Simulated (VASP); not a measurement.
All values below come from PBE GGA, VASP's PBE PAW potentials (set 64) (plane waves; VASP 6.6.1).

A VASP calculation is set up with these files.

File POSCAR:
```
Dy
1
    3.7134320000     0.0000000000     0.0000000000
   -1.8567160000     3.2159260000     0.0000000000
    0.0000000000     0.0000000000     5.6879690000
Dy
2
Direct
  0.3333330000   0.6666670000   0.2500000000
  0.6666670000   0.3333330000   0.7500000000
```

### INCAR
```
ALGO = Normal
EDIFF = 1E-6
ENCUT = 300
GGA = PE
ISIF = 2
ISMEAR = 0
ISPIN = 2
LASPH = .True.
LCHARG = .False.
LMAXMIX = 6
LORBIT = 11
LREAL = .False.
LWAVE = .False.
NELM = 100
PREC = Accurate
SIGMA = 0.2
SYSTEM = Dy
```

File KPOINTS:
```
Automatic mesh
0
Gamma
10 10 6
0 0 0
```

POTCAR, in this order: Dy (PBE.64 set). Program: vasp_std. The INCAR's line for the spin-polarised start is left out here.

The run wrote:

File OUTCAR:
```
 ion  position               nearest neighbor table
   1  0.333  0.667  0.250-
   2  0.667  0.333  0.750-
  LATTYP: Found a hexagonal cell.
 ALAT       =     3.7134320000
 C/A-ratio  =     1.5317283311
 Subroutine PRICEL returns:
 Original cell was already a primitive cell.
 Subroutine GETGRP returns: Found 24 space group operations
The static configuration has the point symmetry D_3d.
 The point group associated with its full space group is D_6h.
The dynamic configuration has the point symmetry D_3d.
The overall configuration has the point symmetry D_3d.
 Subroutine INISYM returns: Found 24 space group operations
 Subroutine IBZKPT returns following result:
 Found     56 irreducible k-points:

 Following reciprocal coordinates:
            Coordinates               Weight
  0.000000  0.000000  0.000000      1.000000
  0.100000 -0.000000  0.000000      6.000000
  0.200000 -0.000000  0.000000      6.000000
  0.300000 -0.000000  0.000000      6.000000
  0.400000 -0.000000  0.000000      6.000000
  0.500000  0.000000  0.000000      3.000000
...
```

File OSZICAR:
```
       N       E                     dE             d eps       ncg     rms          rms(c)
DAV:   1     0.248613836102E+03    0.24861E+03   -0.11161E+04  8138   0.271E+03
DAV:   2     0.317788983936E+02   -0.21683E+03   -0.20205E+03  7880   0.291E+02
DAV:   3    -0.625161835903E+01   -0.38031E+02   -0.36321E+02  8479   0.112E+02
DAV:   4    -0.134152178293E+02   -0.71636E+01   -0.70068E+01 12696   0.417E+01
DAV:   5    -0.137690069816E+02   -0.35379E+00   -0.35260E+00 10413   0.113E+01    0.305E+01
DAV:   6    -0.307860041455E+02   -0.17017E+02   -0.83510E+01  7720   0.123E+02    0.121E+02
DAV:   7    -0.169070404267E+02    0.13879E+02   -0.14205E+01  7127   0.288E+01    0.643E+01
DAV:   8    -0.155174189576E+02    0.13896E+01   -0.12593E+01  8590   0.303E+01    0.206E+01
DAV:   9    -0.156712818804E+02   -0.15386E+00   -0.12177E+00 11190   0.779E+00    0.276E+01
DAV:  10    -0.164467526683E+02   -0.77547E+00   -0.11818E+00  8481   0.122E+01    0.248E+01
DAV:  11    -0.157153046911E+02    0.73145E+00   -0.10244E+00  8040   0.119E+01    0.130E+01
DAV:  12    -0.157944112677E+02   -0.79107E-01   -0.59841E-02 11370   0.201E+00    0.934E+00
DAV:  13    -0.157165959813E+02    0.77815E-01   -0.14745E-01  9433   0.625E+00    0.429E+00
DAV:  14    -0.157710784300E+02   -0.54482E-01   -0.94684E-02  9996   0.438E+00    0.358E+00
DAV:  15    -0.157614210975E+02    0.96573E-02   -0.26913E-02  9753   0.190E+00    0.249E+00
DAV:  16    -0.157511692606E+02    0.10252E-01   -0.46149E-03  9954   0.146E+00    0.245E+00
DAV:  17    -0.157426331257E+02    0.85361E-02   -0.21389E-02  9528   0.243E+00    0.180E+00
DAV:  18    -0.157481442244E+02   -0.55111E-02   -0.57930E-03 10107   0.129E+00    0.138E+00
DAV:  19    -0.157472738696E+02    0.87035E-03   -0.15846E-03  9537   0.847E-01    0.105E+00
DAV:  20    -0.157475986488E+02   -0.32478E-03   -0.60392E-04 12040   0.416E-01    0.853E-01
DAV:  21    -0.157473095344E+02    0.28911E-03   -0.42589E-04 10413   0.316E-01    0.575E-01
DAV:  22    -0.157473125484E+02   -0.30140E-05   -0.22466E-04 12659   0.123E-01    0.488E-01
DAV:  23    -0.157473402521E+02   -0.27704E-04   -0.84727E-05  9738   0.406E-02    0.502E-01
DAV:  24    -0.157472884218E+02    0.51830E-04   -0.12427E-05  7541   0.507E-02    0.422E-01
DAV:  25    -0.157472356631E+02    0.52759E-04   -0.55915E-05  8181   0.121E-01    0.236E-01
DAV:  26    -0.157472274094E+02    0.82537E-05   -0.47229E-05 10082   0.898E-02    0.840E-02
DAV:  27    -0.157472299237E+02   -0.25143E-05   -0.17492E-05  9499   0.757E-02    0.105E-01
DAV:  28    -0.157472246003E+02    0.53234E-05   -0.90728E-06  7270   0.514E-02    0.482E-02
DAV:  29    -0.157472250118E+02   -0.41155E-06   -0.30379E-06  7335   0.147E-02
   1 F= -.15747225E+02 E0= -.15624153E+02  d E =-.246144E+00  mag=     9.7355
```

**OUTCAR**
```
------------------------ aborting loop because EDIFF is reached ----------------------------------------
  FORCE on cell =-STRESS in cart. coord.  units (eV):
  Direction    XX          YY          ZZ          XY          YZ          ZX
  --------------------------------------------------------------------------------------
  Total       -0.7033277     -0.7033275      0.4510719      0.0000000      0.0000000      0.0000000
  in kB      -16.5893570    -16.5893524     10.6394122      0.0000000      0.0000000      0.0000000
  external PRESSURE =      -7.5130991 kB  Pullay stress =       0.0000000 kB
  volume of cell :       67.93
      direct lattice vectors                 reciprocal lattice vectors
     3.713432000  0.000000000  0.000000000     0.269292665  0.155476214  0.000000000
    -1.856716000  3.215926000  0.000000000     0.000000000  0.310952429  0.000000000
     0.000000000  0.000000000  5.687969000     0.000000000  0.000000000  0.175809678
 POSITION                                       TOTAL-FORCE (eV/Angst)
 -----------------------------------------------------------------------------------
     -0.00000      2.14395      1.42199        -0.000000      0.000000      0.000000
      1.85672      1.07197      4.26598         0.000000     -0.000000      0.000000
 -----------------------------------------------------------------------------------
    total drift:                               -0.001892      0.000683     -0.000012
  FREE ENERGIE OF THE ION-ELECTRON SYSTEM (eV)
  ---------------------------------------------------
  free  energy   TOTEN  =       -15.7472250118 eV

  energy  without entropy=      -15.5010813619  energy(sigma->0) =      -15.62415319

 total charge

# of ion       s       p       d       f       tot
--------------------------------------------------
    1        2.157   5.791   0.473   9.299  17.721
    2        2.157   5.791   0.473   9.299  17.721
--------------------------------------------------
tot          4.315  11.583   0.946  18.599  35.442

 magnetization (x)

# of ion       s       p       d       f       tot
--------------------------------------------------
    1        0.009  -0.037   0.097   4.562   4.632
    2        0.009  -0.037   0.097   4.562   4.632
--------------------------------------------------
tot          0.019  -0.075   0.195   9.125   9.264
```
(Selected blocks of OUTCAR.)

At this cut-off the stress carries a Pulay error, which pulls relaxed volumes low. The run starts ferromagnetic, with 5 μB on each atom. The 4f electrons are in the valence, and plain PBE without a U leaves partly filled f bands at the Fermi level, where the real metal has a localised 4f shell. Without spin–orbit coupling the moments are spin only and lack dysprosium's large orbital part. So the f occupation, moments, energy and stress here are this level's, not a sound description of the metal.

The hcp structure comes from a computed database's Dy entry, with its cell rescaled, so the lattice constants are not dysprosium's equilibrium ones and the stress reflects that; how it stands against other phases isn't given here. The cell was not relaxed at this level.
